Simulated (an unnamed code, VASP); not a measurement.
## ZrSeS (2H ZrSSe monolayer) in two plane-wave programs

Wanted: the spread between two codes on one cell, functional and k mesh. The structure shown is the start of the unnamed-code relaxation below; VASP solves that cell, so the two are compared at the walk's first step.

Calculated with the unnamed code; plane waves, with VASP 6.6.1 beside it; PBE.

### 1. Set-up

The cell holds 3 atoms: 1 Zr, 1 S and 1 Se. Its edges and angles: a = 3.663 Å, b = 3.663 Å, c = 16.720 Å, α = 90.0°, β = 90.0°, γ = 120.0°. As first built, before any earlier steps moved the atoms or strained the cell (in the runner's words): own sheet built from covalent radii; start for a relaxation. Vacuum lies along c.

### 2. The unnamed code: relaxation, PBE

The unnamed code runs on its default PAW (the set named soft_2) files.

The two programs are compared at the cell with which this relaxation starts, whose forces are those of its first step.

input.yaml reads:

```yaml
crystal:
  lattice:
    - [3.66275, 0.0, 0.0]
    - [-1.831375, 3.172035, 0.0]
    - [0.0, 0.0, 16.72]
  atoms:
    - { symbol: Zr, position: [0.0, 0.0, 0.50443939] }
    - { symbol: S, position: [0.33333333, 0.66666667, 0.6090211] }
    - { symbol: Se, position: [0.33333333, 0.66666667, 0.38653951] }
kpoints:
  mp_grid: { grid: [5, 5, 1] }
scf:
  occupations: { method: fermi_dirac, width: 0.05 }
  max_iter: 100
hamiltonian:
  xc: pbe
relax:
  adjacent_minimum: "off"
  f_tol: 0.05
  max_steps: 40
  cell: { fix: [c, alpha, beta] }
```

On the command line:

```console
$ dft run input.yaml --threads 4 --pin off --max-ram 10240MiB --backend cpu --events-out ev --progress --plain --runs-dir out
```

Numbers of over 12 decimals in the logs are rounded to 6 here.

The log of the run:

```text
Engine: dft, x86_64-unknown-linux-gnu
Pseudopotentials: kind: paw
Pseudopotential: Zr, paw, valence charge 12, recommended cutoff 420 eV (normal), Zr.paw
Pseudopotential: S, paw, valence charge 6, recommended cutoff 420 eV (normal), S.paw
Pseudopotential: Se, paw, valence charge 16, recommended cutoff 420 eV (normal), Se.paw
Functional definition: PBE
  parameter kappa = 0.804
  parameter beta = 0.066725
  exchange = pbe_x(kappa = kappa, mu = beta*pi^2/3)
  correlation = pbe_c(beta = beta)
Crystal: 3 atoms, lattice volume = 194.259 Å³
Basis set: ecut = 420 eV, 3787 PW (Γ), exchange–correlation on 50×50×240 points (8 copies of the dense FFT grid, shifted against one another)
Bands: 21, of which v1, the nominal top of the filled ones, is band 17 counted from 1 (16 counted from 0)
Symmetry: 6 space group operations
Space group: P3m1 (ITA 156), of the structure as read, at distance tolerance 5.8e-5 Å
k-points: 5 of 25 (time reversal used)
Non-local potential: Zr, projectors of the file, l = 0: 3, l = 1: 2, l = 2: 2, l = 3: 2
Non-local potential: S, projectors of the file, l = 0: 2, l = 1: 2, l = 2: 2
Non-local potential: Se, projectors of the file, l = 0: 2, l = 1: 2, l = 2: 3, l = 3: 1
PAW form: soft (Blöchl's): semilocal exchange-correlation on the pseudo side does not see the compensation charge
PAW one-centre angular grid: Zr, 590 points (default); XC on 64 Gauss nodes
PAW one-centre angular grid: S, 110 points (default); XC on 64 Gauss nodes
PAW one-centre angular grid: Se, 590 points (default); XC on 64 Gauss nodes
Initial density: superposition of atomic densities (neutral atoms: chi_scale 0, normalization atom), corrected by the library's trained network
Initial wavefunctions: pseudopotential atomic-orbital guess
Functional: x = pbe(κ = 0.804, μ = 0.219515), c = pbe(β = 0.066725)
SCF iter   1: F=—  HF=-10558.207782 eV  |F-HF|=—  |Δ(HF+E_count)|=         —  Δρ=3.61e-3  dr2=6.92e-2  ethr=1.77e-3  ⟨swp⟩=7.0  Hψ=523  notcnv=0
preconditioner: auto → Resta (q_TF=auto, 2.041 Å⁻¹)  ε∞=3.5  [insulator: Δε(μ)=0.483 eV  Ē_g=6.803 eV  σ=0.050 eV  W_gap=0.98  n_scr=28 (ndim 8)  ℏωp=10.7 eV  f_vac=0.581  D(μ)=0.09/eV (n_scr^D=0)  ε∞_Penn≈3.5  vacuum switching on, ρ_ref=3.4e-3 e/Å³]
SCF iter   2: F=—  HF=-10558.208542 eV  |F-HF|=—  |Δ(HF+E_count)|=   7.60e-4  Δρ=2.61e-3  dr2=4.51e-2  ethr=2.04e-4  ⟨swp⟩=2.0  Hψ=187  notcnv=0
preconditioner: auto → LDOS  [insulator: Δε(μ)=0.368 eV  Ē_g=6.765 eV  σ=0.050 eV  W_gap=0.94  n_scr=28 (ndim 8)  ℏωp=10.7 eV  f_vac=0.581  D(μ)=0.27/eV (n_scr^D=2)  ε∞_Penn≈3.5  β→1.0]
SCF iter   3: F=—  HF=-10558.207064 eV  |F-HF|=—  |Δ(HF+E_count)|=   1.48e-3  Δρ=1.05e-3  dr2=8.64e-3  ethr=1.33e-4  ⟨swp⟩=2.0  Hψ=149  notcnv=0
SCF iter   4: F=—  HF=-10558.207304 eV  |F-HF|=—  |Δ(HF+E_count)|=   2.41e-4  Δρ=5.23e-4  dr2=1.77e-3  ethr=2.54e-5  ⟨swp⟩=2.0  Hψ=144  notcnv=0
SCF iter   5: F=—  HF=-10558.207347 eV  |F-HF|=—  |Δ(HF+E_count)|=   4.29e-5  Δρ=1.99e-4  dr2=2.01e-4  ethr=5.22e-6  ⟨swp⟩=2.0  Hψ=137  notcnv=0
SCF iter   6: F=—  HF=-10558.207370 eV  |F-HF|=—  |Δ(HF+E_count)|=   2.26e-5  Δρ=7.45e-5  dr2=1.31e-5  ethr=5.91e-7  ⟨swp⟩=2.0  Hψ=134  notcnv=0
SCF iter   7: F=—  HF=-10558.207455 eV  |F-HF|=—  |Δ(HF+E_count)|=   8.51e-5  Δρ=2.42e-5  dr2=1.44e-6  ethr=3.86e-8  ⟨swp⟩=2.2  Hψ=160  notcnv=0
SCF iter   8: F=-10558.207456 eV  HF=-10558.207456 eV  |F-HF|=7.07e-8  |Δ(HF+E_count)|=   1.18e-6  Δρ=4.68e-6  dr2=3.45e-8  ethr=2.94e-10  ⟨swp⟩=3.8  Hψ=471  notcnv=0
SCF 1 converged in 8 iterations: F = -10558.207456 eV  dr2 = 3.45e-8
  greatest PAW one-centre occupation: 1.000 electrons in one spin orbital (limit 2), on the Se atom at site 2 (counted from 0), in its partial waves of l = 2
relax step   1: F+E_penalty+E_count = -10558.20745618 eV  Δ(F+E_penalty+E_count) = +0.000e0 eV  max|allowed force component| = 2.622e0 eV/Å  Δτ_max = 0.0000 Å  P = -3.868 GPa  Ω = 194.259 Å³  fix = [c, alpha, beta]  reactions: c -7.712 GPa  (8 SCF iters, dr2 threshold 1.00e-7 eV, accepted)
[...]
relax step   2: F+E_penalty+E_count = -10558.83937907 eV  Δ(F+E_penalty+E_count) = -6.319e-1 eV  max|allowed force component| = 6.085e-1 eV/Å  Δτ_max = 0.1950 Å  P = -0.965 GPa  Ω = 193.091 Å³  energy of the carried Pulay correction = +3.030e-5 eV  fix = [c, alpha, beta]  reactions: c -1.665 GPa  (8 SCF iters, dr2 threshold 3.00e-7 eV, accepted)
[...]
relax step   3: F+E_penalty+E_count = -10558.86539388 eV  Δ(F+E_penalty+E_count) = -2.601e-2 eV  max|allowed force component| = 1.997e-1 eV/Å  Δτ_max = 0.0570 Å  P = +0.360 GPa  Ω = 191.434 Å³  energy of the carried Pulay correction = +7.360e-5 eV  fix = [c, alpha, beta]  reactions: c +0.526 GPa  (8 SCF iters, dr2 threshold 3.00e-7 eV, accepted)
[...]
relax step   4: F+E_penalty+E_count = -10558.86839416 eV  Δ(F+E_penalty+E_count) = -3.000e-3 eV  max|allowed force component| = 1.248e-2 eV/Å  Δτ_max = 0.0131 Å  P = -0.022 GPa  Ω = 192.204 Å³  energy of the carried Pulay correction = +5.344e-5 eV  fix = [c, alpha, beta]  reactions: c -0.028 GPa  (6 SCF iters, dr2 threshold 3.00e-7 eV, accepted)
[...]
relax step   5: F+E_penalty+E_count = -10558.86831900 eV  Δ(F+E_penalty+E_count) = +7.516e-5 eV  max|allowed force component| = 1.238e-2 eV/Å  Δτ_max = 0.0000 Å  P = -0.021 GPa  Ω = 192.204 Å³  fix = [c, alpha, beta]  reactions: c -0.026 GPa  stress off target by 1.81e-2 GPa on what of the cell is left free  SCF on the basis re-selected at this cell (its energy is not comparable with the rows above)  (7 SCF iters)
basis re-selected at this cell: Δ(F+E_penalty+E_count) = +7.516e-5 eV, ΔP = +0.001 GPa vs the last step (what re-selecting the basis moved, of the pressure what is left beyond the Pulay correction that the steps carried, after the strain that the cell walked since its last selection, with what the two solves' SCF thresholds leave and, on support functions, any second-order correction that the steps lacked; it is no m [...]
SCF converged after 7 iterations
Free energy (F): -10558.868319 eV
Harris-Foulkes:  -10558.868319 eV  (|F-HF|=1.82e-12)
Internal energy: -10558.868293 eV  (E = F + TS)
E sigma→0 (E₀):  -10558.868306 eV
Entropy (-TS):   -0.000026 eV (-0.009 meV/atom)
Fermi energy:    -0.831083 eV
--- Per-component energies (eV) ---
  E_band       = -826.925472
  E_kinetic    = 557.781834
  E_local      = -16595.776939  (includes V_loc(G=0)·N_el)
  E_nonlocal   = -488.880957
  E_hartree    = 7971.174413
  E_xc         = -363.436923
  E_vxc        = -377.003920  (∫ρ·V_xc dr)
  E_paw        = -5464.935606  (= ΣΔE_a)
  E_vpaw       = 134.606395  (= ΣTr[D̂ρ^β])
  E_aug_tail   = -0.000560  (compensation charges beyond the density's cutoff)
  E_ewald      = 3825.206443
  E_smearing   = -0.000026  (= −TS)
  E_closure    = -0.000000  (closes the sum)
  Σ components = -10558.868319   (vs F -10558.868319, Δ=0.00e0)
--- Forces (eV/Å), atoms counted from 1 ---
  atom   1  Zr    -0.00000000     0.00000000     0.00481537
  atom   2  S     -0.00000000     0.00000000    -0.01237953
  atom   3  Se     0.00000000     0.00000000     0.00756368
  max |Σ_I F_I| component: 4.81e-7 eV/Å
--- Stress (GPa, compression-positive) ---
       -0.018060      -0.000000      -0.000000
        0.000000      -0.018060       0.000000
       -0.000000       0.000000      -0.026492
  P = ⅓ Tr σ = -0.0209 GPa (-0.209 kbar)
--- Relaxed structure (4 steps of the walk, 4 accepted, 1 SCFs on fresh bases) ---
  F+E_penalty+E_count = -10558.86831900 eV   max|allowed force component| = 1.238e-2 eV/Å   (the final SCF, on the basis selected at the relaxed cell)
  cell:  # Å, volume = 192.2037 Å³
    - [3.643320, 0.0, 0]
    - [-1.821660, 3.155208, 0]
    - [0, 0, 16.72]
  atoms:
    - { symbol: Zr, position: [-3.700743401630845e-17, -2.467162295326583e-17, 0.504988] }
    - { symbol: S, position: [0.333333, 0.666667, 0.594740] }
    - { symbol: Se, position: [0.333333, 0.666667, 0.400272] }
```

Run time: 5 s. Hardware: 4 threads of Intel Xeon Platinum 8488C (Sapphire Rapids), shared host; peak memory 0.54 GiB.

### 3. VASP: single point, PBE, start cell

The same cell, functional, mesh and smearing now go to VASP, with its own data sets.

Lines of VASP's logs that name or quote its potential files are left out.

INCAR reads:

```
SYSTEM = ZrSeS
PREC = Accurate
ENCUT = 400
EDIFF = 1E-06
NELM = 120
ISMEAR = -1
SIGMA = 0.05
LREAL = .FALSE.
ALGO = Normal
GGA = PE
NBANDS = 18
LASPH = .TRUE.
LORBIT = 11
LWAVE = .FALSE.
LCHARG = .FALSE.
ISIF = 2
GGA_COMPAT = .FALSE.
EFERMI = MIDGAP
```

POSCAR reads:

```
ZrSeS
1.0
    3.6627500000      0.0000000000      0.0000000000
   -1.8313750000      3.1720350000      0.0000000000
    0.0000000000      0.0000000000     16.7200000000
Zr S Se
1 1 1
Direct
    0.0000000000      0.0000000000      0.5044394139
    0.3333333333      0.6666666667      0.6090211124
    0.3333333333      0.6666666667      0.3865395335
```

KPOINTS reads:

```
Automatic mesh
0
Gamma
5 5 1
0 0 0
```

Potentials, in the order of the species: Zr_sv, S and Se (PBE family, release 64).

On the command line:

```console
$ mpirun -np 1 vasp_std
```

The log of the run:

```text
[banner, memory and clock lines left out]
running    1 mpi-ranks, on    1 nodes
 distrk:  each k-point on    1 cores,    1 groups
 distr:  one band on    1 cores,    1 groups

 POSCAR found type information on POSCAR ZrS Se
 POSCAR found :  3 types and       3 ions
 LDA part: xc-table for (Slater+PW92), standard interpolation
 POSCAR, INCAR and KPOINTS ok, starting setup
 FFT: planning ... GRIDC
 FFT: planning ... GRID_SOFT
 FFT: planning ... GRID
 WAVECAR not read
 entering main loop
       N       E                     dE             d eps       ncg     rms          rms(c)
DAV:   1     0.137437830873E+03    0.13744E+03   -0.98521E+03   220   0.865E+02
DAV:   2    -0.636683770929E+01   -0.14380E+03   -0.14105E+03   232   0.219E+02
DAV:   3    -0.214038139296E+02   -0.15037E+02   -0.14989E+02   326   0.591E+01
DAV:   4    -0.217206223167E+02   -0.31681E+00   -0.31585E+00   248   0.892E+00
DAV:   5    -0.217427310629E+02   -0.22109E-01   -0.22087E-01   270   0.163E+00    0.107E+01
DAV:   6    -0.196229033324E+02    0.21198E+01   -0.12096E+01   226   0.154E+01    0.572E+00
DAV:   7    -0.194298737045E+02    0.19303E+00   -0.20541E+00   210   0.624E+00    0.307E+00
DAV:   8    -0.193855592713E+02    0.44314E-01   -0.57939E-01   218   0.385E+00    0.928E-01
DAV:   9    -0.193729387214E+02    0.12621E-01   -0.89604E-02   224   0.154E+00    0.398E-01
DAV:  10    -0.193727170073E+02    0.22171E-03   -0.38996E-03   216   0.426E-01    0.211E-01
DAV:  11    -0.193723105793E+02    0.40643E-03   -0.10789E-03   240   0.203E-01    0.984E-02
DAV:  12    -0.193721884527E+02    0.12213E-03   -0.28929E-04   232   0.781E-02    0.476E-02
DAV:  13    -0.193720804831E+02    0.10797E-03   -0.21575E-04   232   0.589E-02    0.196E-02
DAV:  14    -0.193721073634E+02   -0.26880E-04   -0.24726E-05   264   0.194E-02    0.146E-02
DAV:  15    -0.193721921745E+02   -0.84811E-04   -0.39688E-05   202   0.268E-02    0.841E-03
DAV:  16    -0.193722081497E+02   -0.15975E-04   -0.53389E-06   240   0.801E-03    0.588E-03
DAV:  17    -0.193722587863E+02   -0.50637E-04   -0.21071E-06   216   0.739E-03    0.363E-03
DAV:  18    -0.193722858678E+02   -0.27082E-04   -0.10653E-06   200   0.397E-03    0.212E-03
DAV:  19    -0.193723156410E+02   -0.29773E-04   -0.13473E-06   182   0.383E-03    0.151E-03
DAV:  20    -0.193723188012E+02   -0.31602E-05   -0.78801E-08   160   0.106E-03    0.412E-04
DAV:  21    -0.193723212451E+02   -0.24439E-05   -0.10715E-07   154   0.996E-04    0.175E-04
DAV:  22    -0.193723219399E+02   -0.69483E-06   -0.27241E-08   126   0.503E-04
   1 F= -.19372322E+02 E0= -.19371121E+02  d E =-.240186E-02
```

Parts of OUTCAR (step 3):

```text
ion  position               nearest neighbor table
   1  0.000  0.000  0.504-   2 2.74   2 2.74   2 2.74   3 2.89   3 2.89   3 2.89
   2  0.333  0.667  0.609-   1 2.74   1 2.74   1 2.74
   3  0.333  0.667  0.387-   1 2.89   1 2.89   1 2.89

  LATTYP: Found a hexagonal cell.
 ALAT       =     3.6627500000
 C/A-ratio  =     4.5648761177

 Subroutine GETGRP returns: Found  6 space group operations
 (whereof  6 operations were pure point group operations)

The static configuration has the point symmetry C_3v.

 Found      5 irreducible k-points:

   k-points           NKPTS =      5   k-points in BZ     NKDIM =      5   number of bands    NBANDS=     18

   dimension x,y,z NGX =    24 NGY =   24 NGZ =  112
   dimension x,y,z NGXF=    48 NGYF=   48 NGZF=  224

   ENCUT  =  400.0 eV  29.40 Ry    5.42 a.u.   5.97  5.97 27.27*2*pi/ulx,y,z

   NELECT =      24.0000    total number of electrons

 k-points in reciprocal lattice and weights: Automatic mesh
   0.00000000  0.00000000  0.00000000       0.040
   0.20000000  0.00000000  0.00000000       0.240
   0.40000000  0.00000000  0.00000000       0.240
   0.20000000  0.20000000  0.00000000       0.240
   0.40000000  0.20000000  0.00000000       0.240

 average (electrostatic) potential at core
       1 -86.6180       2 -92.8003       3 -59.3580

 E-fermi :  -2.0375

 k-point     1 :       0.0000    0.0000    0.0000
  band No.  band energies     occupation
    ...
      8      -3.3436      2.00000
      9      -3.3436      2.00000
     10      -3.3162      2.00000
     11      -2.2145      1.94362
     12      -2.2145      1.94362
     13      -0.9748      0.00000
     14       0.5659      0.00000
     15       0.5659      0.00000
     16       0.8796      0.00000
     17       0.8796      0.00000
    ...

 k-point     2 :       0.2000    0.0000    0.0000
  band No.  band energies     occupation
    ...
      8      -4.3786      2.00000
      9      -3.6985      2.00000
     10      -3.3431      2.00000
     11      -2.9434      2.00000
     12      -2.4880      1.99976
     13      -1.3742      0.00000
     14       0.3443      0.00000
     15       0.5098      0.00000
     16       0.9255      0.00000
     17       1.3889      0.00000
    ...

 k-point     3 :       0.4000    0.0000    0.0000
  band No.  band energies     occupation
    ...
      8      -4.9415      2.00000
      9      -4.7270      2.00000
     10      -3.6847      2.00000
     11      -3.2851      2.00000
     12      -2.4902      1.99977
     13      -1.8053      0.01907
     14       0.9031      0.00000
     15       1.0002      0.00000
     16       1.5038      0.00000
     17       1.8787      0.00000
    ...

  Total       -2.3842164     -2.3842171     -9.3691782      0.0000000      0.0000000      0.0000000
  in kB      -19.6641300    -19.6641356    -77.2734962      0.0000000      0.0000000      0.0000000
  external PRESSURE =     -38.8672539 kB  Pullay stress =       0.0000000 kB

  energy-cutoff  :      400.00
  volume of cell :      194.26
      direct lattice vectors                 reciprocal lattice vectors
     3.662750000  0.000000000  0.000000000     0.273018907  0.157627517  0.000000000
    -1.831375000  3.172035000  0.000000000     0.000000000  0.315255033  0.000000000
     0.000000000  0.000000000 16.720000000     0.000000000  0.000000000  0.059808612

 POSITION                                       TOTAL-FORCE (eV/Angst)
 -----------------------------------------------------------------------------------
      0.00000      0.00000      8.43423         0.000000     -0.000000      0.210729
     -0.00000      2.11469     10.18283         0.000000      0.000000     -2.619814
     -0.00000      2.11469      6.46294        -0.000000      0.000000      2.409085
 -----------------------------------------------------------------------------------
    total drift:                                0.000000     -0.000002     -0.000137

  FREE ENERGIE OF THE ION-ELECTRON SYSTEM (eV)
  ---------------------------------------------------
  free  energy   TOTEN  =       -19.3723219399 eV

  energy  without entropy=      -19.3699200839  energy(sigma->0) =      -19.37112101

 total charge
# of ion       s       p       d       tot
------------------------------------------
    1        2.151   5.977   1.386   9.514
    2        1.355   2.299   0.000   3.654
    3        1.475   2.271   0.021   3.768
--------------------------------------------------
tot          4.981  10.547   1.407  16.935

[... 2 further parts left out ...]
```

The gap is read on the k-mesh alone, so it is an upper bound where the band edges lie off the mesh.

### 4. Differences

Known differences besides the potentials themselves: the data sets hold 34 valence electrons in the unnamed code (on its default PAW (the set named soft_2) files) and 24 in VASP; the cutoff is 420 eV in the unnamed code and 400 eV in VASP. Total energies have different zeros and are not compared.

Forces (eV/Å; atoms numbered as in POSCAR):

```csv
atom,"unnamed code x, y, z","VASP x, y, z"
Zr1,"0.000, 0.000, 0.205","0.000, 0.000, 0.211"
S2,"0.000, 0.000, -2.622","0.000, 0.000, -2.620"
Se3,"0.000, 0.000, 2.417","0.000, 0.000, 2.409"
```

The forces differ by 3.5 meV/Å r.m.s., which is 0.3 % of the r.m.s. force of 1.188 eV/Å (both taken over all components). Where the cell holds vacuum, a pressure given here is an average over it and none of the material.

### 5. What came out

- r.m.s. force difference (single point, PBE, start cell): 0.29 % of the r.m.s. force

What this shows: The r.m.s. force difference is 0.29 % of the r.m.s. force (single point, PBE, start cell), within the 3 % picked in this series as the mark of a large difference. The data sets hold unlike numbers of valence electrons (34 in the unnamed code and 24 in VASP), so part of the differences may come from the potentials. How closely two codes agree says nothing of how well the functional describes the real material.

[Lines on the potential files, build, host, timing and source positions are cut from VASP's logs without a mark.]

[Logs are printed without paths, hosts, clocks, repeated set-up lines and the standing remarks that a program may print on its own settings, such as how far it seeks lower states.]

[Hosts, paths, dates, database ids (printed as entryN), source tags and the programs' standing remarks are cut or masked in the printed files.]

[VASP runs that did not converge can be left out without a line of their own.]
